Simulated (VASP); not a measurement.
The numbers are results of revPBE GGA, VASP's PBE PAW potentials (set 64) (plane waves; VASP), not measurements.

VASP input:

### INCAR
```
ALGO=Normal
EDIFF=1E-7
ENCUT=520
GGA=RE
ICHARG=11
ISMEAR=0
LASPH=.TRUE.
LCHARG=.FALSE.
LMAXMIX=4
LORBIT=11
LREAL=.FALSE.
LWAVE=.FALSE.
NELM=100
PREC=Accurate
SIGMA=0.05
SYSTEM=TlCl
```

**KPOINTS**
```
k-points along high-symmetry lines
15
Line-mode
Reciprocal
  0.000000   0.000000   0.000000 ! GAMMA
  0.000000   0.500000   0.000000 ! X

  0.000000   0.500000   0.000000 ! X
  0.500000   0.500000   0.000000 ! M

  0.500000   0.500000   0.000000 ! M
  0.000000   0.000000   0.000000 ! GAMMA

  0.000000   0.000000   0.000000 ! GAMMA
  0.500000   0.500000   0.500000 ! R

  0.500000   0.500000   0.500000 ! R
  0.000000   0.500000   0.000000 ! X

  0.500000   0.500000   0.500000 ! R
  0.500000   0.500000   0.000000 ! M
```

File POSCAR:
```
TlCl
1
    3.9996311723     0.0000000000     0.0000000000
    0.0000000000     3.9996311723     0.0000000000
    0.0000000000     0.0000000000     3.9996311723
Tl Cl
1 1
Direct
  0.0000000000   0.0000000000   0.0000000000
  0.5000000000   0.5000000000   0.5000000000
```

POTCAR, in this order: Tl_d Cl (PBE.64 set). Program: vasp_std. Read from the step before: CHGCAR.

The resulting files:

### OSZICAR
```
       N       E                     dE             d eps       ncg     rms          rms(c)
DAV:   1     0.981807952329E+02    0.98181E+02   -0.10027E+04  2592   0.124E+03
DAV:   2    -0.116788038488E+01   -0.99349E+02   -0.95867E+02  3198   0.250E+02
DAV:   3    -0.537873073718E+01   -0.42109E+01   -0.42042E+01  2742   0.458E+01
DAV:   4    -0.541208806947E+01   -0.33357E-01   -0.33354E-01  3144   0.485E+00
DAV:   5    -0.541250357870E+01   -0.41551E-03   -0.41551E-03  2910   0.538E-01
DAV:   6    -0.541251267958E+01   -0.91009E-05   -0.91009E-05  3096   0.771E-02
DAV:   7    -0.541251292241E+01   -0.24282E-06   -0.24279E-06  2996   0.119E-02
DAV:   8    -0.541251292884E+01   -0.64319E-08   -0.64822E-08  2474   0.199E-03
   1 F= -.54125129E+01 E0= -.54125129E+01  d E =-.914760E-11
```

**OUTCAR**
```
 val. band max:        1.5123494046   @ k =   0.0000   0.5000   0.0000

 cond. band min:       4.0020148188   @ k =   0.0000   0.5000   0.0000



 k-point     1 :       0.0000    0.0000    0.0000
  band No.  band energies     occupation
      1     -11.5518      2.00000
      2      -8.2766      2.00000
      3      -8.2766      2.00000
      4      -8.1082      2.00000
      5      -8.1082      2.00000
      6      -8.1082      2.00000
      7      -2.7224      2.00000
      8       0.5359      2.00000
      9       0.5359      2.00000
     10       0.5359      2.00000
     11       8.9229      0.00000
     12       8.9229      0.00000
     13       8.9229      0.00000
     14       9.7643      0.00000

 k-point     2 :       0.0000    0.0357    0.0000
  band No.  band energies     occupation
      1     -11.5499      2.00000
      2      -8.2765      2.00000
      3      -8.2751      2.00000
      4      -8.1088      2.00000
      5      -8.1088      2.00000
      6      -8.1081      2.00000
      7      -2.7283      2.00000
      8       0.5396      2.00000
      9       0.5396      2.00000
     10       0.5412      2.00000
     11       8.7342      0.00000
     12       8.9127      0.00000
     13       8.9127      0.00000
     14       9.7726      0.00000

 k-point     3 :       0.0000    0.0714    0.0000
  band No.  band energies     occupation
      1     -11.5442      2.00000
      2      -8.2762      2.00000
      3      -8.2706      2.00000
      4      -8.1106      2.00000
      5      -8.1106      2.00000
      6      -8.1079      2.00000
      7      -2.7457      2.00000
      8       0.5507      2.00000
      9       0.5507      2.00000
     10       0.5576      2.00000
     11       8.3435      0.00000
     12       8.8827      0.00000
     13       8.8827      0.00000
     14       9.7976      0.00000

 k-point     4 :       0.0000    0.1071    0.0000
  band No.  band energies     occupation
      1     -11.5349      2.00000
...
```

The density is held fixed in this step, so its total energy and stress have no physical meaning. Unless said otherwise, spin-orbit coupling is left out, though it shifts the bands of the heavy elements here.

The compound is TlCl in the CsCl type structure. It was relaxed first, which changed the volume by +13 %.
